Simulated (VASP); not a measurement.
Here is the system:

```yaml
crystal:
  lattice:
    - [0.00000, 3.44562, 3.44562]
    - [3.44562, 0.00000, 3.44562]
    - [3.44562, 3.44562, 0.00000]
  atoms:
    - { symbol: Mg, position: [0.25000, 0.25000, 0.25000] }
    - { symbol: Mg, position: [0.75000, 0.75000, 0.75000] }
    - { symbol: Sn, position: [0.00000, 0.00000, 0.00000] }
```

Calculation: vdW-DF-cx, VASP's PBE PAW potentials (set 64) (plane waves; VASP). Run with 520 eV cut-off, 8×8×8 Γ-centred mesh, first-order Methfessel-Paxton smearing of 0.10 eV, potentials Mg Sn_d.

Task: Give the stress tensor in GPa (positive for a compressed cell).

Result: 
```
-2.26   0.00   0.00
 0.00  -2.26   0.00
 0.00   0.00  -2.26
```
The pressure is its mean diagonal, -2.26 GPa.

The compound is Mg2Sn in the antifluorite structure. This cell is one point of a volume scan, at 1.06 of the reference volume.
